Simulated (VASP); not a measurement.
# Lattice of Rhodium, functional by functional

How much does the relaxed cell of Rhodium depend on the functional? The starting structure is a measured crystal structure from the Crystallography Open Database.

Program: VASP 6.6.1. Level of theory: Kohn-Sham DFT with plane waves and PAW; PBEsol, LDA, PBE, PBEsol + D3(BJ), r2SCAN, r2SCAN + rVV10, vdW-DF-cx and PBEsol + D4. Results are calculated unless marked as measured.

## (1) Set-up

It takes space group Fm-3m (No. 225, cubic). Conventional cell: a = 3.803 Å, b = 3.803 Å, c = 3.803 Å, α = 90.00°, β = 90.00°, γ = 90.00°. Rh has 12 Rh at 2.69 Å nearest.

## (2) Relaxation with PBEsol

PBEsol restores the gradient expansion of exchange and is tuned for the cells of solids.

The input, INCAR:

```
SYSTEM = Rh
PREC = Accurate
ENCUT = 450
EDIFF = 1E-06
NELM = 100
ISMEAR = 1
SIGMA = 0.1
LREAL = .FALSE.
ALGO = Normal
GGA = PS
LORBIT = 11
LWAVE = .FALSE.
LCHARG = .FALSE.
KPAR = 2
IBRION = 2
NSW = 50
ISIF = 3
EDIFFG = -0.01
```

The input, POSCAR:

```
Rh
1.0
    0.0000000000      1.9015500000      1.9015500000
    1.9015500000      0.0000000000      1.9015500000
    1.9015500000      1.9015500000      0.0000000000
Rh
1
Direct
    0.0000000000      0.0000000000      0.0000000000
```

The input, KPOINTS:

```
Automatic mesh
0
Gamma
12 12 12
0 0 0
```

The projector-augmented-wave data sets are Rh_pv (PBE family, release 64).

Run with:

```console
mpirun -np 2 vasp_std
```

The log of the run:

```text
[banner, memory and clock lines left out]
running    2 mpi-ranks, on    1 nodes
 distrk:  each k-point on    1 cores,    2 groups
 distr:  one band on    1 cores,    1 groups

 POSCAR found type information on POSCAR Rh
 POSCAR found :  1 types and       1 ions
|                                                                             |
|               ----> ADVICE to this user running VASP <----                  |
|                                                                             |
|     You enforced a specific xc type in the INCAR file but a different       |
|     [... a line on the potential file left out ...]
|     I HOPE YOU KNOW WHAT YOU ARE DOING!                                     |
|                                                                             |

 LDA part: xc-table for (Slater+PW92), standard interpolation
 POSCAR, INCAR and KPOINTS ok, starting setup
 FFT: planning ... GRIDC
 FFT: planning ... GRID_SOFT
 FFT: planning ... GRID
 WAVECAR not read
 entering main loop
       N       E                     dE             d eps       ncg     rms          rms(c)
DAV:   1     0.105609728280E+03    0.10561E+03   -0.86915E+03  1590   0.132E+03
DAV:   2    -0.734633330598E+01   -0.11296E+03   -0.10797E+03  1647   0.367E+02
DAV:   3    -0.877635083780E+01   -0.14300E+01   -0.14240E+01  1803   0.468E+01
DAV:   4    -0.878464359248E+01   -0.82928E-02   -0.82922E-02  1759   0.374E+00
DAV:   5    -0.878476773203E+01   -0.12414E-03   -0.12414E-03  1784   0.425E-01    0.110E+01
DAV:   6    -0.816375571302E+01    0.62101E+00   -0.14386E+00  1638   0.179E+01    0.332E+00
DAV:   7    -0.814221618057E+01    0.21540E-01   -0.26783E-02  1824   0.210E+00    0.156E+00
DAV:   8    -0.813743385649E+01    0.47823E-02   -0.43494E-03  1641   0.108E+00    0.227E-01
DAV:   9    -0.813722649016E+01    0.20737E-03   -0.14822E-04  1830   0.203E-01    0.196E-02
DAV:  10    -0.813723118605E+01   -0.46959E-05   -0.23806E-06  1598   0.220E-02    0.266E-03
DAV:  11    -0.813723122831E+01   -0.42258E-07   -0.27307E-07   954   0.782E-03
   1 F= -.81372312E+01 E0= -.81373027E+01  d E =-.813723E+01
 curvature:   0.00 expect dE= 0.000E+00 dE for cont linesearch  0.000E+00
 trial: gam= 0.00000 g(F)=  0.151E-61 g(S)=  0.337E-01 ort = 0.000E+00 (trialstep = 0.100E+01)
 search vector abs. value=  0.337E-01
 bond charge predicted
       N       E                     dE             d eps       ncg     rms          rms(c)
DAV:   1    -0.955425519332E+01   -0.14170E+01   -0.21767E+01  1668   0.765E+01    0.109E+01
DAV:   2    -0.813516351516E+01    0.14191E+01   -0.31607E+00  1629   0.278E+01    0.171E+00
DAV:   3    -0.810499843715E+01    0.30165E-01   -0.84804E-02  1761   0.417E+00    0.114E+00
DAV:   4    -0.810679154294E+01   -0.17931E-02   -0.65420E-03  1686   0.113E+00    0.289E-01
DAV:   5    -0.810741637251E+01   -0.62483E-03   -0.64967E-04  1776   0.324E-01    0.351E-02
DAV:   6    -0.810736297792E+01    0.53395E-04   -0.20481E-05  1707   0.648E-02    0.616E-03
DAV:   7    -0.810736213293E+01    0.84499E-06   -0.10661E-06  1188   0.166E-02
   2 F= -.81073621E+01 E0= -.81073154E+01  d E =0.298691E-01
 trial-energy change:    0.029869  1 .order    0.031948   -0.033677    0.097572
 step:   0.2756(harm=  0.2566)  dis= 0.00000  next Energy=    -8.141915 (dE=-0.468E-02)
 bond charge predicted
       N       E                     dE             d eps       ncg     rms          rms(c)
DAV:   1    -0.894629864332E+01   -0.83894E+00   -0.12059E+01  1659   0.590E+01    0.612E+00
DAV:   2    -0.814246039321E+01    0.80384E+00   -0.19808E+00  1623   0.212E+01    0.164E+00
DAV:   3    -0.813999446540E+01    0.24659E-02   -0.18590E-02  1782   0.179E+00    0.885E-01
DAV:   4    -0.814182479533E+01   -0.18303E-02   -0.38282E-03  1680   0.813E-01    0.130E-01
DAV:   5    -0.814201774182E+01   -0.19295E-03   -0.17735E-04  1832   0.158E-01    0.350E-02
DAV:   6    -0.814199962601E+01    0.18116E-04   -0.10058E-05  1662   0.505E-02    0.475E-03
DAV:   7    -0.814199921479E+01    0.41122E-06   -0.79907E-08  1023   0.384E-03
   3 F= -.81419992E+01 E0= -.81420376E+01  d E =-.476799E-02
 curvature:  -0.13 expect dE=-0.170E-05 dE for cont linesearch -0.170E-05
 trial: gam=-0.01945 g(F)=  0.245E-64 g(S)=  0.133E-04 ort = 0.668E-03 (trialstep = 0.855E+00)
 search vector abs. value=  0.532E-08
 reached required accuracy - stopping structural energy minimisation
```

It took 12 s on 2 MPI ranks of AMD EPYC 7R43, shared host; peak memory 0.2 GiB.

The logs omit lines about the potential files and the build; timing stands in the text.

From OUTCAR (step 2):

```text
ion  position               nearest neighbor table
   1  0.000  0.000  0.000-

  LATTYP: Found a face centered cubic cell.
 ALAT       =     3.8031000000

 Subroutine GETGRP returns: Found 48 space group operations
 (whereof 48 operations were pure point group operations)

The static configuration has the point symmetry O_h .

 Found     72 irreducible k-points:

   k-points           NKPTS =     72   k-points in BZ     NKDIM =     72   number of bands    NBANDS=     11

   dimension x,y,z NGX =    20 NGY =   20 NGZ =   20
   dimension x,y,z NGXF=    40 NGYF=   40 NGZF=   40

   ENCUT  =  450.0 eV  33.07 Ry    5.75 a.u.   4.65  4.65  4.65*2*pi/ulx,y,z

   NELECT =      15.0000    total number of electrons

 k-points in reciprocal lattice and weights: Automatic mesh
   0.00000000  0.00000000  0.00000000       0.001
   0.08333333  0.00000000  0.00000000       0.005
   0.16666667  0.00000000  0.00000000       0.005
   0.25000000  0.00000000  0.00000000       0.005
   0.33333333  0.00000000  0.00000000       0.005
   0.41666667  0.00000000  0.00000000       0.005
   0.50000000  0.00000000  0.00000000       0.002
   0.08333333  0.08333333  0.00000000       0.003
   0.16666667  0.08333333  0.00000000       0.014
[...]
-0.33333333  0.50000000  0.16666667       0.007
  -0.25000000  0.50000000  0.25000000       0.003

 average (electrostatic) potential at core
       1 -70.4561

 E-fermi :  12.1482

 k-point     1 :       0.0000    0.0000    0.0000
  band No.  band energies     occupation
    ...
      5       8.9075      2.00000
      6       8.9075      2.00000
      7       8.9075      2.00000
      8      11.0841      2.00000
      9      11.0841      2.00000
     10      28.0299      0.00000
     11      32.3812      0.00000

 k-point     2 :       0.0833    0.0000    0.0000
  band No.  band energies     occupation
    ...
      5       8.7840      2.00000
      6       9.0165      2.00000
      7       9.0165      2.00000
      8      11.0244      2.00000
      9      11.0244      2.00000
     10      28.4417      0.00000
     11      32.1835      0.00000

 k-point     3 :       0.1667    0.0000    0.0000
  band No.  band energies     occupation
    ...
      5       8.5641      2.00000
      6       9.2382      2.00000
      7       9.2382      2.00000
      8      10.9721      2.00000
      9      10.9721      2.00000
     10      29.3268      0.00000
     11      29.8290      0.00000

  Total       -0.0095713     -0.0095713     -0.0095713     -0.0000000      0.0000000      0.0000000
  in kB       -1.1368640     -1.1368640     -1.1368640     -0.0000000      0.0000000      0.0000000
  external PRESSURE =      -1.1368640 kB  Pullay stress =       0.0000000 kB

  energy-cutoff  :      450.00
  volume of cell :       13.49
      direct lattice vectors                 reciprocal lattice vectors
     0.000000000  1.889356305  1.889356305    -0.264640396  0.264640396  0.264640396
     1.889356305  0.000000000  1.889356305     0.264640396 -0.264640396  0.264640396
     1.889356305  1.889356305 -0.000000000     0.264640396  0.264640396 -0.264640396

 POSITION                                       TOTAL-FORCE (eV/Angst)
 -----------------------------------------------------------------------------------
      0.00000      0.00000      0.00000         0.000000      0.000000     -0.000000
 -----------------------------------------------------------------------------------
    total drift:                               -0.000000     -0.000000     -0.000000

  FREE ENERGIE OF THE ION-ELECTRON SYSTEM (eV)
  ---------------------------------------------------
  free  energy   TOTEN  =        -8.1419992148 eV

  energy  without entropy=       -8.1421143327  energy(sigma->0) =       -8.14203759

 reached required accuracy - stopping structural energy minimisation

 total charge
# of ion       s       p       d       tot
------------------------------------------
    1        0.419   6.320   7.067  13.807

[... 3 further parts left out ...]
```

CONTCAR:

```
Rh
   1.00000000000000
     0.0000000000000000    1.8893563047594657    1.8893563047594657
     1.8893563047594657    0.0000000000000000    1.8893563047594657
     1.8893563047594657    1.8893563047594657   -0.0000000000000000
  Rh
     1
Direct
     0.0000000000000000    0.0000000000000000    0.0000000000000000
```

This run has no spin polarisation. Its electron count is odd, so without a moment it is a metal by construction. The PAW data sets were made with PBE, which is usual practice but a small mismatch for other functionals. The run keeps the 48 symmetry operations of its start, so it cannot find a distortion of lower symmetry.

With PBEsol the relaxed cell holds 13.489 Å³ an atom, -1.91 % against the measured cell, with a = 3.779 Å. Pressures at 0.985 and 1.015 times this volume, from two more relaxations that aren't shown, give a bulk modulus of 297.4 GPa.

## (3) Relaxation with LDA

LDA, the lowest rung, knows the local density alone. This run starts from the cell of an earlier relaxation, which isn't shown; the restart sets up the plane waves anew.

Edit INCAR of step 2 so:

```diff
@@ -9,3 +9,3 @@
 ALGO = Normal
-GGA = PS
+GGA = CA
 LORBIT = 11
```

The input, POSCAR:

```
Rh
1.0
    0.0000000000      1.8781222631      1.8781222631
    1.8781222631      0.0000000000      1.8781222631
    1.8781222631      1.8781222631      0.0000000000
Rh
1
Direct
    0.0000000000      0.0000000000      0.0000000000
```

KPOINTS is that of step 2.

Potentials, in the order of the species: Rh_pv (LDA family, release 64).

Run with:

```console
mpirun -np 2 vasp_std
```

The log of the run:

```text
[banner, memory and clock lines left out]
running    2 mpi-ranks, on    1 nodes
[...]
LDA part: xc-table for (Slater(with rela. corr.)+CA(PZ))
 , standard interpolation
 POSCAR, INCAR and KPOINTS ok, starting setup
[...]
entering main loop
       N       E                     dE             d eps       ncg     rms          rms(c)
DAV:   2    -0.792712500287E+01   -0.10793E+03   -0.10324E+03  1626   0.362E+02
DAV:   3    -0.925724629999E+01   -0.13301E+01   -0.13263E+01  1842   0.458E+01
DAV:   4    -0.926485558215E+01   -0.76093E-02   -0.76087E-02  1725   0.358E+00
DAV:   5    -0.926497203093E+01   -0.11645E-03   -0.11645E-03  1821   0.413E-01    0.116E+01
[...]
DAV:   9    -0.868788297881E+01    0.17991E-03   -0.14945E-04  1872   0.206E-01    0.383E-02
DAV:  10    -0.868788937771E+01   -0.63989E-05   -0.24098E-06  1628   0.218E-02    0.277E-03
DAV:  11    -0.868788934708E+01    0.30628E-07   -0.19377E-07   963   0.659E-03
   1 F= -.86878893E+01 E0= -.86878952E+01  d E =-.868789E+01
[...]
N       E                     dE             d eps       ncg     rms          rms(c)
DAV:   1    -0.868865498751E+01   -0.76561E-03   -0.11923E-02  1650   0.184E+00    0.206E-01
DAV:   2    -0.868787980569E+01    0.77518E-03   -0.18771E-03  1641   0.666E-01    0.348E-02
DAV:   3    -0.868787046876E+01    0.93369E-05   -0.27132E-05  1752   0.731E-02    0.192E-02
DAV:   4    -0.868787118240E+01   -0.71364E-06   -0.56415E-06  1695   0.306E-02
   2 F= -.86878712E+01 E0= -.86878741E+01  d E =0.181647E-04
 trial-energy change:    0.000018  1 .order    0.000010   -0.000018    0.000039
 step:   0.1914(harm=  0.3196)  dis= 0.00000  next Energy=    -8.687891 (dE=-0.169E-05)
[...]
N       E                     dE             d eps       ncg     rms          rms(c)
DAV:   1    -0.868840641728E+01   -0.53595E-03   -0.78588E-03  1662   0.149E+00    0.165E-01
DAV:   2    -0.868789743725E+01    0.50898E-03   -0.12312E-03  1638   0.539E-01    0.288E-02
DAV:   3    -0.868789105221E+01    0.63850E-05   -0.17686E-05  1737   0.590E-02    0.158E-02
DAV:   4    -0.868789133380E+01   -0.28159E-06   -0.37378E-06  1680   0.250E-02
   3 F= -.86878913E+01 E0= -.86878966E+01  d E =-.198671E-05
[...]
reached required accuracy - stopping structural energy minimisation
```

It took 11 s on 2 MPI ranks; peak memory 0.17 GiB; 20 s of CPU time.

From OUTCAR (step 3):

```text
  Total        0.0051259      0.0051259      0.0051259      0.0000000      0.0000000      0.0000000
  in kB        0.6200293      0.6200293      0.6200293      0.0000000      0.0000000      0.0000000
  external PRESSURE =       0.6200293 kB  Pullay stress =       0.0000000 kB

 POSITION                                       TOTAL-FORCE (eV/Angst)
 -----------------------------------------------------------------------------------
      0.00000      0.00000      0.00000         0.000000     -0.000000     -0.000000
 -----------------------------------------------------------------------------------
    total drift:                                0.000000     -0.000000      0.000000

  FREE ENERGIE OF THE ION-ELECTRON SYSTEM (eV)
  ---------------------------------------------------
  free  energy   TOTEN  =        -8.6878913338 eV

  energy  without entropy=       -8.6879071464  energy(sigma->0) =       -8.68789660

[... 2 parts as in an earlier step ...]

[... 2 further parts left out ...]
[key lines of the parts left out:]
E-fermi :  12.4561
```

With LDA the relaxed cell holds 13.245 Å³ an atom, -3.68 % against the measured cell, with a = 3.756 Å. That is -1.80 % from PBEsol. Pressures at 0.985 and 1.015 times this volume, from two more relaxations that aren't shown, give a bulk modulus of 318.8 GPa.

## (4) Relaxation with PBE

PBE, the usual starting point, adds the gradient of the density.

Edit INCAR of step 3 so:

```diff
@@ -9,3 +9,3 @@
 ALGO = Normal
-GGA = CA
+GGA = PE
 LORBIT = 11
```

The input, POSCAR:

```
Rh
1.0
    0.0000000000      1.9015500000      1.9015500000
    1.9015500000      0.0000000000      1.9015500000
    1.9015500000      1.9015500000      0.0000000000
Rh
1
Direct
    0.0000000000      0.0000000000      0.0000000000
```

KPOINTS is that of step 3.

The projector-augmented-wave data sets are Rh_pv (PBE family, release 64).

Run with:

```console
mpirun -np 2 vasp_std
```

The log of the run:

```text
[banner, memory and clock lines left out]
running    2 mpi-ranks, on    1 nodes
[...]
LDA part: xc-table for (Slater+PW92), standard interpolation
 POSCAR, INCAR and KPOINTS ok, starting setup
[...]
entering main loop
       N       E                     dE             d eps       ncg     rms          rms(c)
DAV:   1     0.106712957159E+03    0.10671E+03   -0.87123E+03  1590   0.132E+03
DAV:   2    -0.632934897166E+01   -0.11304E+03   -0.10806E+03  1644   0.368E+02
DAV:   3    -0.775579364744E+01   -0.14264E+01   -0.14205E+01  1803   0.469E+01
DAV:   4    -0.776415849390E+01   -0.83648E-02   -0.83643E-02  1759   0.377E+00
[...]
DAV:   9    -0.725501870505E+01    0.14068E-03   -0.84957E-05  1863   0.150E-01    0.119E-02
DAV:  10    -0.725501991781E+01   -0.12128E-05   -0.32417E-06  1690   0.274E-02    0.230E-03
DAV:  11    -0.725502004667E+01   -0.12886E-06   -0.25470E-07   936   0.782E-03
   1 F= -.72550200E+01 E0= -.72551124E+01  d E =-.725502E+01
[...]
DAV:   6    -0.723553615243E+01    0.27859E-04   -0.18787E-05  1659   0.660E-02    0.549E-03
DAV:   7    -0.723553536337E+01    0.78906E-06   -0.76082E-07  1098   0.128E-02
   2 F= -.72355354E+01 E0= -.72357924E+01  d E =0.194847E-01
 trial-energy change:    0.019485  1 .order    0.018118   -0.030634    0.066870
 step:   0.2966(harm=  0.3142)  dis= 0.00000  next Energy=    -7.259528 (dE=-0.451E-02)
[...]
N       E                     dE             d eps       ncg     rms          rms(c)
DAV:   1    -0.792462569130E+01   -0.68909E+00   -0.96370E+00  1638   0.503E+01    0.622E+00
DAV:   2    -0.726342049172E+01    0.66121E+00   -0.16140E+00  1629   0.193E+01    0.956E-01
DAV:   3    -0.725791671857E+01    0.55038E-02   -0.20497E-02  1695   0.192E+00    0.589E-01
DAV:   4    -0.725932791847E+01   -0.14112E-02   -0.38811E-03  1680   0.840E-01    0.721E-02
DAV:   5    -0.725944369607E+01   -0.11578E-03   -0.97440E-05  1818   0.130E-01    0.240E-02
DAV:   6    -0.725941107681E+01    0.32619E-04   -0.73293E-06  1650   0.412E-02    0.199E-03
DAV:   7    -0.725941116838E+01   -0.91577E-07   -0.97731E-08   957   0.451E-03
   3 F= -.72594112E+01 E0= -.72595488E+01  d E =-.439112E-02
[...]
reached required accuracy - stopping structural energy minimisation
```

It took 13 s on 2 MPI ranks; peak memory 0.2 GiB.

From OUTCAR (step 4):

```text
  Total       -0.0038973     -0.0038973     -0.0038973      0.0000000     -0.0000000      0.0000000
  in kB       -0.4452151     -0.4452151     -0.4452151      0.0000000     -0.0000000      0.0000000
  external PRESSURE =      -0.4452151 kB  Pullay stress =       0.0000000 kB

 POSITION                                       TOTAL-FORCE (eV/Angst)
 -----------------------------------------------------------------------------------
      0.00000      0.00000      0.00000         0.000000      0.000000      0.000000
 -----------------------------------------------------------------------------------
    total drift:                               -0.000000     -0.000000     -0.000000

  FREE ENERGIE OF THE ION-ELECTRON SYSTEM (eV)
  ---------------------------------------------------
  free  energy   TOTEN  =        -7.2594111684 eV

  energy  without entropy=       -7.2598239804  energy(sigma->0) =       -7.25954877

[... 2 parts as in an earlier step ...]

[... 2 further parts left out ...]
[key lines of the parts left out:]
E-fermi :  11.5730
```

With PBE the relaxed cell holds 14.025 Å³ an atom, +1.99 % against the measured cell, with a = 3.828 Å. That is +3.98 % from PBEsol. Pressures at 0.985 and 1.015 times this volume, from two more relaxations that aren't shown, give a bulk modulus of 259.3 GPa.

[end of part 1 of 2]

[Lines on the potential files, build, host, timing and source positions are cut from VASP's logs without a mark.]

[Logs are printed without paths, hosts, clocks, repeated set-up lines and the standing remarks that a program may print on its own settings, such as how far it seeks lower states.]

[Hosts, paths, dates, database ids (printed as entryN), source tags and the programs' standing remarks are cut or masked in the printed files.]
